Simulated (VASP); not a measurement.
These are r2SCAN meta-GGA, VASP's PBE PAW potentials (set 64) (plane waves; VASP 6.6.1) values and carry that method's errors.

A VASP calculation is set up with these files.

KPOINTS:
```
Automatic mesh
0
Gamma
11 11 11
0 0 0
```

### POSCAR
```
Cu3N
1.0
  3.7935528356   0.0000000000   0.0000000000
  0.0000000000   3.7935528356   0.0000000000
  0.0000000000   0.0000000000   3.7935528356
Cu N
3 1
Cartesian
  0.0000000000   0.0000000000   1.8967764178
  1.8967764178   0.0000000000   0.0000000000
  0.0000000000   1.8967764178   0.0000000000
  0.0000000000   0.0000000000   0.0000000000
```

### INCAR
```
! general
SYSTEM =Cu3N
PREC   =Accurate
ENCUT  =520
LREAL  =.False.
LASPH  =.True.
NBANDS =69

! electronic loop
EDIFF  =1E-7
NELM   =100
ALGO   =Normal
LMAXMIX=4
LMIXTAU=.True.

! smearing
ISMEAR =0
SIGMA  =0.01

! functional
METAGGA=R2SCAN

! output
LWAVE  =.False.
LCHARG =.False.
NEDOS  =1001

! other
LOPTICS=.True.
LPEAD  =.True.
CSHIFT =0.1
```

POTCAR, in this order: Cu N (PBE.64 set). Program: vasp_std.

The dielectric response may not be converged in the k-mesh; for small gaps it tends to come out too large.

Q: What does the run give for the energy per atom (σ→0)?

A: 
```
Quantity                        Result
---------------------  ---------------
energy per atom (σ→0)  -10.180 eV/atom
```

File OSZICAR:
```
...
DAV:  13    -0.407190631437E+02   -0.84462E-04   -0.83217E-05  9472   0.561E-02    0.132E-02
DAV:  14    -0.407190655731E+02   -0.24294E-05   -0.21725E-05  8952   0.270E-02    0.179E-02
DAV:  15    -0.407191117770E+02   -0.46204E-04   -0.12858E-05 10167   0.318E-02    0.345E-03
DAV:  16    -0.407191122397E+02   -0.46264E-06   -0.87003E-07 10009   0.596E-03    0.131E-03
DAV:  17    -0.407191123966E+02   -0.15693E-06   -0.10066E-07  8159   0.176E-03    0.446E-04
DAV:  18    -0.407191124294E+02   -0.32748E-07   -0.34642E-08  7044   0.103E-03
   1 F= -.40719112E+02 E0= -.40719112E+02  d E =-.444940E-16
 imaginary and real dielectric function
```

The structure comes from a computed database's Cu3N entry (Pm-3m); how it stands against other phases isn't given here. It was relaxed first.
